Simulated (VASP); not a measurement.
# From VASP inputs to the unnamed code: BeI₂ (strained 1T (CdI2) bulk)

INCAR

```
ISMEAR = -1
LCHARG = .FALSE.
PREC = Accurate
NELM = 120
NSW = 0
ENCUT = 520
SIGMA = 0.02
GGA = PE
LASPH = .TRUE.
IBRION = -1
EDIFF = 1E-7
NBANDS = 15
LREAL = .FALSE.
LWAVE = .FALSE.
ISIF = 2
```

KPOINTS

```
KPOINTS created by Atomic Simulation Environment
0
Gamma
12 12 4
0 0 0
```

KPOINTS_OPT

```
special points
9
Reciprocal
0.0000000000 0.0000000000 0.0000000000 1
0.5000000000 0.0000000000 0.0000000000 1
0.3333333333 0.3333333333 0.0000000000 1
0.0000000000 0.0000000000 0.5000000000 1
0.5000000000 0.0000000000 0.5000000000 1
0.3333333333 0.3333333333 0.5000000000 1
0.5000000000 0.0000000000 0.2000000000 1
0.0000000000 0.1250000000 -0.1067710000 1
0.0000000000 0.4843750000 0.3333330000 1
```

POSCAR

```
Be I
 1.0000000000000000
     3.7947401164217558    0.0000000000000000    0.0000000000000000
    -1.8973700582108779    3.2863413415811586    0.0000000000000000
     0.0000000000000000    0.0000000000000000    6.6908999704000003
 Be  I
   1   2
Cartesian
  0.0000000000000000  0.0000000000000000  0.0000000000000000
 -0.0000000000000000  2.1908942277207721  1.5216415767841907
  1.8973700582108779  1.0954471138603861  5.1692583936158094
```

VASP ran with the recommended PBE PAW datasets (16 valence electrons in the cell).

Question: Write an unnamed-code input for this cell and level of theory.

Answer: 

```yaml
crystal:
  lattice:
    - [3.7947401164, 0.0, 0.0]
    - [-1.8973700582, 3.2863413416, 0.0]
    - [0.0, 0.0, 6.6908999704]
  atoms:
    - { symbol: Be, position: [0.0, 0.0, 0.0] }
    - { symbol: I, position: [0.3333333333, 0.6666666667, 0.2274195674] }
    - { symbol: I, position: [0.6666666667, 0.3333333333, 0.7725804326] }
kpoints:
  mp_grid: { grid: [12, 12, 4] }
  band_path:
    path:
      - [0.0, 0.0, 0.0]
      - [0.5, 0.0, 0.0]
      - [0.3333333333, 0.3333333333, 0.0]
      - [0.0, 0.0, 0.5]
      - [0.5, 0.0, 0.5]
      - [0.3333333333, 0.3333333333, 0.5]
      - [0.5, 0.0, 0.2]
      - [0.0, 0.125, -0.106771]
      - [0.0, 0.484375, 0.333333]
    npoints: 1
hamiltonian:
  xc: pbe
scf:
  occupations: { method: fermi_dirac, width: 0.02 }
  n_extra_bands: 4
output:
  forces: true
  stress: true
  eigenvalues: true
```

Other inputs would serve too.

```tsv
	VASP	unnamed code
gap between bands v and c	2.35 eV	2.35 eV
least direct gap	2.97 eV	2.98 eV
pressure	1.4 GPa	1.4 GPa
largest force	0.09 eV/Å	0.09 eV/Å
```

The two codes use different PAW datasets and cutoffs. VASP's cell holds 16 valence electrons and the unnamed code's 36. The unnamed code's stress includes a Pulay correction; VASP's doesn't.

Cost: the PBE single point behind this (3 atoms in its input) needed 68 s (wall time) on one MPI rank of Intel Xeon Platinum 8488C. The command was `mpirun -np 1 vasp_std`. The host was shared, so the time is rough.
